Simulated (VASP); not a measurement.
# ScIn3N4 (P3m1) in VASP: notebook, part 2 of 2

VASP 6.6.1.

### 3 Relaxation of cell and atoms, PBEsol

File INCAR:

```
PREC = Accurate
ENCUT = 600
EDIFF = 1E-6
ISMEAR = 0
SIGMA = 0.1
LREAL = F
LASPH = T
NELM = 80
ALGO = Normal
ISIF = 3
LWAVE = F
LCHARG = F
GGA = PS
IBRION = 2
NSW = 100
EDIFFG = -0.05
```

File KPOINTS:

```
Automatic mesh
0
Gamma
  6 6 2
```

File POSCAR:

```
ScIn3N4
1.0
    3.5175000000      0.0000000000      0.0000000000
   -1.7587500000      3.0462400000      0.0000000000
    0.0000000000      0.0000000000     11.3000000000
In N Sc
3 4 1
Direct
    0.3333330000      0.6666670000      0.0000000000
    0.6666670000      0.3333330000      0.2500000000
    0.3333330000      0.6666670000      0.5000000000
    0.3333330000      0.6666670000      0.1875000000
    0.6666670000      0.3333330000      0.4375000000
    0.3333330000      0.6666670000      0.6875000000
    0.6666670000      0.3333330000      0.9375000000
    0.6666670000      0.3333330000      0.7500000000
```

Potentials or basis: VASP PAW PBE potentials, release 64 (In_d, N, Sc_sv).

Command:

```
> cat potpaw_PBE.64/In_d/POTCAR potpaw_PBE.64/N/POTCAR potpaw_PBE.64/Sc_sv/POTCAR > POTCAR
> mpirun -np 1 vasp_std > vasp.out
```

OUTCAR:

```text
PREC = Accurate
   ENCUT = 600
   EDIFF = 1E-6
   ISMEAR = 0
   LREAL = F
   LASPH = T
   NELM = 80
   ISIF = 3
   GGA = PS
   IBRION = 2
   NSW = 100
   EDIFFG = -0.05

 ion  position               nearest neighbor table
   1  0.333  0.667  0.000-   4 2.12   7 2.15   7 2.15   7 2.15   8 3.48   2 3.48   2 3.48   8 3.48
                             8 3.48   2 3.48
   2  0.667  0.333  0.250-   5 2.12   4 2.15   4 2.15   4 2.15   3 3.48   1 3.48   1 3.48   3 3.48
                             3 3.48   1 3.48
   3  0.333  0.667  0.500-   6 2.12   5 2.15   5 2.15   5 2.15   8 3.48   2 3.48   2 3.48   8 3.48
                             8 3.48   2 3.48
   4  0.333  0.667  0.188-   1 2.12   2 2.15   2 2.15   2 2.15
   5  0.667  0.333  0.438-   2 2.12   3 2.15   3 2.15   3 2.15
   6  0.333  0.667  0.688-   3 2.12   8 2.15   8 2.15   8 2.15
   7  0.667  0.333  0.938-   8 2.12   1 2.15   1 2.15   1 2.15
   8  0.667  0.333  0.750-   7 2.12   6 2.15   6 2.15   6 2.15   3 3.48   1 3.48   1 3.48   3 3.48
                             3 3.48   1 3.48

  LATTYP: Found a hexagonal cell.
 ALAT       =     3.5175000000
 C/A-ratio  =     3.2125088842

  Lattice vectors:

 A1 = (   3.5175000000,   0.0000000000,   0.0000000000)
 A2 = (  -1.7587500000,   3.0462400000,   0.0000000000)
 A3 = (   0.0000000000,   0.0000000000,  11.3000000000)

Analysis of symmetry for initial positions (statically):
=====================================================================
 Subroutine PRICEL returns:
 Original cell was already a primitive cell.

 Routine SETGRP: Setting up the symmetry group for a
 hexagonal supercell.

 Subroutine GETGRP returns: Found  6 space group operations
 (whereof  6 operations were pure point group operations)
 out of a pool of 24 trial point group operations.

The static configuration has the point symmetry C_3v.

Analysis of symmetry for dynamics (positions and initial velocities):
=====================================================================
 Subroutine PRICEL returns:
[... 119 lines left out ...]
   TEBEG  =    0.0;   TEEND  =   0.0 temperature during run
   PSTRESS=    0.0 pullay stress
   NELECT =      70.0000    total number of electrons
   NUPDOWN=      -1.0000    fix difference up-down
   EMIN   =  10.00;   EMAX   =-10.00  energy-range for DOS
   EFERMI =   0.00;   METHOD = LEGACY
   ISMEAR =     0;   SIGMA  =   0.10  broadening in eV -4-tet -1-fermi 0-gaus
   EFERMI_NEDOS =   21; number of points for ismear=-14 and -15
   IALGO  =     38    algorithm
   IMIX   =      4    mixing-type and parameters
     AMIX     =   0.40;   BMIX     =  1.00
     AMIX_MAG =   1.60;   BMIX_MAG =  1.00
  volume/ion in A,a.u.               =      15.14       102.14
  Fermi-wavevector in a.u.,A,eV,Ry     =   1.363794  2.577196 25.305922  1.859933
  Thomas-Fermi vector in A             =   2.490165
   LORBIT       =      0    0 simple, 1 ext, 2 COOP (PROOUT), +10 PAW based schemes
   GGA     = PS    functional components
   LHFCALC =     F    Hartree Fock is set to
   AEXX    =    0.0000 exact exchange contribution
   IVDW    =     0    specifies the selected vdW correction
   LEPSILON=     F    determine dielectric tensor
   LRPA    =     F    only Hartree local field effects (RPA)
 conjugate gradient relaxation of ions
 non-spin polarized calculation
 Gauss-broadening in eV      SIGMA  =   0.10
  energy-cutoff  :      600.00
  volume of cell :      121.08
 maximum number of plane-waves:      4076
   NGX = 15   NGY = 15   NGZ = 45

--------------------------------------- Ionic step        1  -------------------------------------------

 number of electron      70.0000018 magnetization

 Free energy of the ion-electron system (eV)
  ---------------------------------------------------
  ext. energy  EPLUGINS =         0.00000000
  ---------------------------------------------------
  free energy    TOTEN  =       -53.24382478 eV

  energy without entropy =      -53.24382171  energy(sigma->0) =      -53.24382325

------------------------ aborting loop because EDIFF is reached ----------------------------------------

  FORCE on cell =-STRESS in cart. coord.  units (eV):
  Direction    XX          YY          ZZ          XY          YZ          ZX
  --------------------------------------------------------------------------------------
  -------------------------------------------------------------------------------------
  Total       -0.2039258     -0.2039252      1.2694013      0.0000000     -0.0000000     -0.0000000
  in kB       -2.6983987     -2.6983909     16.7970439      0.0000000     -0.0000000     -0.0000000
  external PRESSURE =       3.8000848 kB  Pullay stress =       0.0000000 kB
[... 281 lines left out ...]
--------------------------------------- Ionic step        8  -------------------------------------------

 number of electron      70.0000012 magnetization

 Free energy of the ion-electron system (eV)
  ---------------------------------------------------
  ext. energy  EPLUGINS =         0.00000000
  ---------------------------------------------------
  free energy    TOTEN  =       -53.35908414 eV

  energy without entropy =      -53.35908323  energy(sigma->0) =      -53.35908369

 E-fermi :   5.8551     XC(G=0): -10.9077

 val. band max:        5.5587492937   @ k =   0.0000   0.0000   0.0000
 cond. band min:       6.1287180655   @ k =   0.0000   0.0000   0.0000
 fundamental gap:      0.5699687718
 Fermi energy:         5.8550989180

 k-point     1 :       0.0000    0.0000    0.0000
  band No.  band energies     occupation
      1     -41.7666      2.00000
      2     -20.6510      2.00000
      3     -20.4474      2.00000
      4     -20.4474      2.00000
      5      -9.0566      2.00000
      6      -8.9548      2.00000
[... 654 lines left out ...]
  FREE ENERGIE OF THE ION-ELECTRON SYSTEM (eV)
  ---------------------------------------------------
  free  energy   TOTEN  =       -53.3590841410 eV

  energy  without entropy=      -53.3590832294  energy(sigma->0) =      -53.35908369

 reached required accuracy - stopping structural energy minimisation
```

CONTCAR:

```text
ScIn3N4
   1.00000000000000
     3.5315448065967416   -0.0000000000000000   -0.0000000000000000
    -1.7657724032983708    3.0584031073494002   -0.0000000000000000
    -0.0000000000000000    0.0000000000000000   11.1911039567874582
  In              N               Sc
     3     4     1
Direct
     0.3333330000000032    0.6666669999999968    0.9934686026584881
     0.6666669999999968    0.3333330000000032    0.2483537863225290
     0.3333330000000032    0.6666669999999968    0.5035836905591488
     0.3333330000000032    0.6666669999999968    0.1874090011424447
     0.6666669999999968    0.3333330000000032    0.4424622244055433
     0.3333330000000032    0.6666669999999968    0.6975617540396550
     0.6666669999999968    0.3333330000000032    0.9317206888308596
     0.6666669999999968    0.3333330000000032    0.7454402520413315

  0.00000000E+00  0.00000000E+00  0.00000000E+00
  0.00000000E+00  0.00000000E+00  0.00000000E+00
  0.00000000E+00  0.00000000E+00  0.00000000E+00
  0.00000000E+00  0.00000000E+00  0.00000000E+00
  0.00000000E+00  0.00000000E+00  0.00000000E+00
  0.00000000E+00  0.00000000E+00  0.00000000E+00
  0.00000000E+00  0.00000000E+00  0.00000000E+00
  0.00000000E+00  0.00000000E+00  0.00000000E+00
```

Run time: 9.9 min. Hardware: 1 thread of Intel Xeon Platinum 8259CL at 2.50GHz (Skylake/Cascade Lake), shared host; peak memory 0.31 GiB.

What came out:

```yaml
Free_energy: -53.3591 eV
Relaxed_volume: 15.11 Å³/atom
Relaxed_cell: a = 3.532 Å, b = 3.532 Å, c = 11.191 Å, α = 90.00°, β = 90.00°, γ = 120.00°
Space_group_after_relaxing_to_0.1_Å: P3m1 (No. 156)
Energy_gained_by_relaxing: 14.4 meV/atom
Ionic_steps: 8
Pressure_after_relaxing: 0.3 GPa
Largest_force_after_relaxing: 0.032 eV/Å
Band_gap_on_the_k_mesh: 0.57 eV
```

Forces in eV/Å, atoms in the order of the input:
```
In   0.000  0.000 -0.008
In   0.000  0.000  0.020
In   0.000  0.000  0.005
N    0.000  0.000  0.008
N    0.000  0.000 -0.032
N    0.000  0.000 -0.003
N    0.000  0.000 -0.003
Sc   0.000  0.000  0.013
```

Stress tensor (GPa, compression positive):
```
0.34 0.00 0.00
0.00 0.34 0.00
0.00 0.00 0.17
```

Step by step:
| step | energy change (eV) | largest force (eV/Å) | pressure (GPa) | volume (Å³) |
| --- | --- | --- | --- | --- |
| 1 | 0.0000 | 1.3264 | 0.38 | 121.08 |
| 2 | -0.0703 | 0.4910 | -0.39 | 121.71 |
| 3 | -0.0703 | 0.4869 | -0.40 | 121.70 |
| 4 | -0.0993 | 0.2707 | 0.04 | 121.22 |
| 5 | -0.1031 | 0.3300 | 0.30 | 120.95 |
| 6 | -0.1125 | 0.1712 | -0.19 | 121.32 |
| 7 | -0.1132 | 0.1495 | -0.35 | 121.44 |
| 8 | -0.1153 | 0.0322 | 0.28 | 120.87 |

Final structure:
```yaml
crystal:
  lattice:
    - [3.53154, 0.00000, 0.00000]
    - [-1.76577, 3.05840, 0.00000]
    - [0.00000, 0.00000, 11.19110]
  atoms:
    - { symbol: In, position: [0.33333, 0.66667, 0.99347] }
    - { symbol: In, position: [0.66667, 0.33333, 0.24835] }
    - { symbol: In, position: [0.33333, 0.66667, 0.50358] }
    - { symbol: N, position: [0.33333, 0.66667, 0.18741] }
    - { symbol: N, position: [0.66667, 0.33333, 0.44246] }
    - { symbol: N, position: [0.33333, 0.66667, 0.69756] }
    - { symbol: N, position: [0.66667, 0.33333, 0.93172] }
    - { symbol: Sc, position: [0.66667, 0.33333, 0.74544] }
```

Caveat: the PAW data sets were made with another functional, which shifts forces and pressure a little; spin-orbit coupling is left out, which moves the levels of the heavy elements; the relaxation stopped at a loose force limit of 0.05 eV/Å, so its end isn't a converged minimum.
